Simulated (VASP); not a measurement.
Computed with PBEsol GGA, VASP's PBE PAW potentials (set 64) (plane waves; VASP 6.6.1).

A VASP calculation is set up with these files.

### KPOINTS
```
Automatic
0
G
  7 7 7
```

INCAR:
```
LWAVE = .False.
EDIFF = 1E-7
ISMEAR = 0
DIPOL = 0.123 0.137 0.151
ISIF = 2   ! forces and stress, cell fixed
NELM = 100   ! most electronic steps
LMAXMIX = 4   ! l cut-off of mixed one-centre charges
SYSTEM = AgNO3
LCALCPOL = .True.
SIGMA = 0.01   ! width (eV)
ENCUT = 520   ! plane-wave cut-off (eV)
PREC = Accurate
GGA = PS
ALGO = Normal   ! blocked Davidson
LREAL = .False.   ! projection in real space or not
LCHARG = .False.
LASPH = .True.
```

File POSCAR:
```
AgNO3
5.8246790
  0.4330127238   0.2499999916   0.4674160824
 -0.4330127238   0.2499999916   0.4674160824
  0.0000000000  -0.4999999833   0.4674160824
Ag N O
1 1 3
Cartesian
 -0.0000000000  -0.0000000000   1.3846420258
  0.0000000000  -0.0000000000   0.7567107014
  0.0000000000  -0.2269351779   0.8293338639
  0.1965316456   0.1134675889   0.8293338639
 -0.1965316456   0.1134675889   0.8293338639
```

POTCAR, in this order: Ag N O (PBE.64 set). Program: vasp_std.

What VASP printed:

**OUTCAR**
```
 ion  position               nearest neighbor table
   1  0.987  0.987  0.987-   4 2.58   5 2.58   4 2.58   5 2.58   3 2.58   3 2.58   3 2.72   4 2.72
                             5 2.72
   2  0.540  0.540  0.540-   3 1.39   4 1.39   5 1.39
   3  0.440  0.440  0.894-   2 1.39   1 2.58   1 2.58   1 2.72
   4  0.894  0.440  0.440-   2 1.39   1 2.58   1 2.58   1 2.72
   5  0.440  0.894  0.440-   2 1.39   1 2.58   1 2.58   1 2.72
  LATTYP: Found a trigonal (rhomboedric) cell.
 ALAT       =     3.9867270987
 COS(alpha) =     0.1995351097
 Subroutine PRICEL returns:
 Original cell was already a primitive cell.
 Subroutine GETGRP returns: Found  6 space group operations
The static configuration has the point symmetry C_3v.
The dynamic configuration has the point symmetry C_3v.
 Subroutine INISYM returns: Found  6 space group operations
 Subroutine IBZKPT returns following result:
 Found     44 irreducible k-points:

 Following reciprocal coordinates:
            Coordinates               Weight
  0.000000  0.000000  0.000000      1.000000
  0.142857  0.000000  0.000000      6.000000
  0.285714  0.000000  0.000000      6.000000
  0.428571  0.000000  0.000000      6.000000
  0.142857  0.142857  0.000000      6.000000
  0.285714  0.142857  0.000000     12.000000
  0.428571  0.142857  0.000000     12.000000
 -0.428571  0.142857 -0.000000     12.000000
 -0.285714  0.142857 -0.000000     12.000000
 -0.142857  0.142857  0.000000      6.000000
  0.285714  0.285714  0.000000      6.000000
  0.428571  0.285714  0.000000     12.000000
 -0.428571  0.285714 -0.000000     12.000000
 -0.285714  0.285714  0.000000      6.000000
  0.428571  0.428571  0.000000      6.000000
 -0.428571  0.428571  0.000000      6.000000
  0.142857  0.142857  0.142857      2.000000
  0.285714  0.142857  0.142857      6.000000
  0.428571  0.142857  0.142857      6.000000
 -0.428571  0.142857  0.142857      6.000000
 -0.285714  0.142857  0.142857      6.000000
 -0.142857  0.142857  0.142857      6.000000
  0.285714  0.285714  0.142857      6.000000
  0.428571  0.285714  0.142857     12.000000
 -0.428571  0.285714  0.142857     12.000000
 -0.285714  0.285714  0.142857     12.000000
 -0.142857  0.285714  0.142857     12.000000
  0.428571  0.428571  0.142857      6.000000
 -0.428571  0.428571  0.142857     12.000000
 -0.285714  0.428571  0.142857     12.000000
 -0.142857  0.428571  0.142857     12.000000
 -0.428571 -0.428571  0.142857      6.000000
 -0.285714 -0.428571  0.142857     12.000000
 -0.285714 -0.285714  0.142857      6.000000
  0.285714  0.285714  0.285714      2.000000
  0.428571  0.285714  0.285714      6.000000
 -0.428571  0.285714  0.285714      6.000000
 -0.285714  0.285714  0.285714      6.000000
  0.428571  0.428571  0.285714      6.000000
 -0.428571  0.428571  0.285714     12.000000
 Subroutine IBZKPT_HF returns following result:
   k-points           NKPTS =     44   k-points in BZ     NKDIM =     44   number of bands    NBANDS=     21
   number of dos      NEDOS =    301   number of ions     NIONS =      5
   total plane-waves  NPLWV =  27000
   dimension x,y,z NGX =    30 NGY =   30 NGZ =   30
   dimension x,y,z NGXF=    60 NGYF=   60 NGZF=   60
   ions per type =               1   1   3
   PREC   = accura    normal or accurate (medium, high low for compatibility)
   ISTART =      0    job   : 0-new  1-cont  2-samecut
   ICHARG =      2    charge: 1-file 2-atom 10-const
   ISPIN  =      1    spin polarized calculation?
   LNONCOLLINEAR =      F non collinear calculations
   LSORBIT =      F    spin-orbit coupling
   INIWAV =      1    electr: 0-lowe 1-rand  2-diag
...
```

**OSZICAR**
```
       N       E                     dE             d eps       ncg     rms          rms(c)
DAV:   1     0.236702186484E+03    0.23670E+03   -0.18614E+04  1872   0.155E+03
DAV:   2    -0.136361190559E+02   -0.25034E+03   -0.23935E+03  2111   0.354E+02
DAV:   3    -0.287729235993E+02   -0.15137E+02   -0.14886E+02  2228   0.952E+01
DAV:   4    -0.289945303455E+02   -0.22161E+00   -0.22121E+00  2362   0.117E+01
DAV:   5    -0.289988562948E+02   -0.43259E-02   -0.43234E-02  2168   0.156E+00    0.115E+01
DAV:   6    -0.272749612344E+02    0.17239E+01   -0.15525E+01  2058   0.378E+01    0.941E+00
DAV:   7    -0.267439614808E+02    0.53100E+00   -0.19128E+00  2228   0.184E+01    0.425E+00
DAV:   8    -0.266957295396E+02    0.48232E-01   -0.80656E-01  2288   0.977E+00    0.163E+00
DAV:   9    -0.266719904451E+02    0.23739E-01   -0.23168E-01  2253   0.590E+00    0.107E+00
DAV:  10    -0.266633225046E+02    0.86679E-02   -0.41967E-02  2593   0.222E+00    0.227E-01
DAV:  11    -0.266635217235E+02   -0.19922E-03   -0.28371E-03  2242   0.458E-01    0.934E-02
DAV:  12    -0.266635267076E+02   -0.49841E-05   -0.38547E-04  2446   0.192E-01    0.299E-02
DAV:  13    -0.266635182434E+02    0.84643E-05   -0.55275E-05  2258   0.663E-02    0.156E-02
DAV:  14    -0.266635161239E+02    0.21195E-05   -0.14828E-05  2641   0.455E-02    0.336E-03
DAV:  15    -0.266635163765E+02   -0.25262E-06   -0.21620E-06  2193   0.112E-02    0.303E-03
DAV:  16    -0.266635163185E+02    0.58033E-07   -0.33465E-07  1896   0.614E-03
   1 F= -.26663516E+02 E0= -.26663427E+02  d E =-.178980E-03
```

### OUTCAR
```
------------------------ aborting loop because EDIFF is reached ----------------------------------------
  FORCE on cell =-STRESS in cart. coord.  units (eV):
  Direction    XX          YY          ZZ          XY          YZ          ZX
  --------------------------------------------------------------------------------------
  Total       -5.7342874     -5.7342864     -4.0052264     -0.0000000      0.0000000     -0.0000000
  in kB     -153.1364210   -153.1363952   -106.9611604     -0.0000000      0.0000000     -0.0000000
  external PRESSURE =    -137.7446589 kB  Pullay stress =       0.0000000 kB
  volume of cell :       59.99
      direct lattice vectors                 reciprocal lattice vectors
     2.522160119  1.456169701  2.722548640     0.198242767  0.114455524  0.122434299
    -2.522160119  1.456169701  2.722548640    -0.198242767  0.114455524  0.122434299
     0.000000000 -2.912339403  2.722548640     0.000000000 -0.228911049  0.122434299
 POSITION                                       TOTAL-FORCE (eV/Angst)
 -----------------------------------------------------------------------------------
      0.00000     -0.00000      8.06510         0.000000     -0.000000      0.179151
      0.00000     -0.00000      4.40760         0.000000     -0.000000      7.679393
      0.00000     -1.32182      4.83060         0.000000      2.618262     -2.619515
      1.14473      0.66091      4.83060        -2.267482     -1.309131     -2.619515
     -1.14473      0.66091      4.83060         2.267482     -1.309131     -2.619515
 -----------------------------------------------------------------------------------
    total drift:                                0.000000     -0.000005      0.000422
  FREE ENERGIE OF THE ION-ELECTRON SYSTEM (eV)
  ---------------------------------------------------
  free  energy   TOTEN  =       -26.6635163185 eV

  energy  without entropy=      -26.6633373382  energy(sigma->0) =      -26.66342683
```
(Selected blocks of OUTCAR.)

**OUTCAR**
```
 val. band max:        2.3178440457   @ k =  -0.2857   0.2857   0.2857

 cond. band min:       2.3402801768   @ k =  -0.1429   0.1429   0.0000


 Fermi energy:         2.3352332377

 k-point     1 :       0.0000    0.0000    0.0000
  band No.  band energies     occupation
      1     -21.6032      2.00000
      2     -16.5264      2.00000
      3     -16.5264      2.00000
      4      -8.8048      2.00000
      5      -5.1181      2.00000
      6      -5.1181      2.00000
      7      -4.2876      2.00000
      8      -0.8970      2.00000
      9      -0.8970      2.00000
     10       0.2738      2.00000
     11       0.2738      2.00000
     12       0.3326      2.00000
     13       0.5654      2.00000
     14       0.5654      2.00000
     15       1.2257      2.00000
     16       1.2257      2.00000
     17       1.5028      2.00000
     18       2.1584      2.00000
     19       4.7772      0.00000
     20       8.3709      0.00000
     21      10.6018      0.00000

 k-point     2 :       0.1429    0.0000    0.0000
  band No.  band energies     occupation
      1     -21.5821      2.00000
      2     -16.5838      2.00000
      3     -16.5250      2.00000
      4      -8.7031      2.00000
      5      -5.2461      2.00000
      6      -5.0694      2.00000
      7      -4.1837      2.00000
      8      -0.9303      2.00000
      9      -0.9197      2.00000
     10       0.0383      2.00000
     11       0.1348      2.00000
     12       0.2755      2.00000
     13       0.3488      2.00000
     14       0.5208      2.00000
     15       1.2762      2.00000
     16       1.3096      2.00000
     17       1.7823      2.00000
     18       2.2229      2.00000
     19       5.1861      0.00000
     20       8.5501      0.00000
     21      10.6024      0.00000

 k-point     3 :       0.2857    0.0000    0.0000
  band No.  band energies     occupation
      1     -21.5334      2.00000
      2     -16.7117      2.00000
      3     -16.5218      2.00000
...
```

The structure comes from a computed database's AgNO3 entry (R3m); how it stands against other phases isn't given here. It was relaxed first, which changed the volume by -10 %. Its atoms were then moved part of the way toward a centrosymmetric arrangement in the fixed cell, so this isn't an equilibrium structure, and the forces and stress are large. It comes out metallic on this mesh, so VASP skipped the Berry-phase polarization that LCALCPOL asks for.
